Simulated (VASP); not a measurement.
Data:

```
CELL_PARAMETERS angstrom
      3.64670     0.00000     0.00000
     -1.82335     3.15813     0.00000
      0.00000     0.00000     5.49103
ATOMIC_POSITIONS crystal
  Mn 0.00000 0.00000 0.00000
  Mn 0.00000 0.00000 0.50000
  As 0.66667 0.33333 0.75000
  As 0.33333 0.66667 0.25000
```

Level of theory: PBE GGA, VASP's PBE PAW potentials (set 64) (plane waves; VASP 6.6.1). Settings: 400 eV cut-off, 9×9×5 Γ-centred mesh, first-order Methfessel-Paxton smearing of 0.10 eV, potentials Mn_pv As.

The run has a spin-polarised start. Other spin orders were not tried in this run.

Question: Predict the cell moment, energy per atom (σ→0), band gap (on the k-mesh) with the smallest direct gap where there is one.

Answer: 
```yaml
band gap (on the k-mesh): none (metal, semimetal or under 0.01 eV)
cell_moment: 5.59 μB
energy per atom (σ→0): -7.068 eV/atom
```

Question: Give the moment on each site (PAW-sphere projection).

Answer: 
```tsv
site	moment (μB)
Mn1	2.87
Mn2	2.87
As3	-0.12
As4	-0.12
```

Total energies compare only between runs with the same potentials, cut-off and functional.

The structure comes from a computed database's MnAs entry (P6_3/mmc); how it stands against other phases isn't given here. It was relaxed first, which changed the volume by -9 %. The start is the result of an earlier pass.
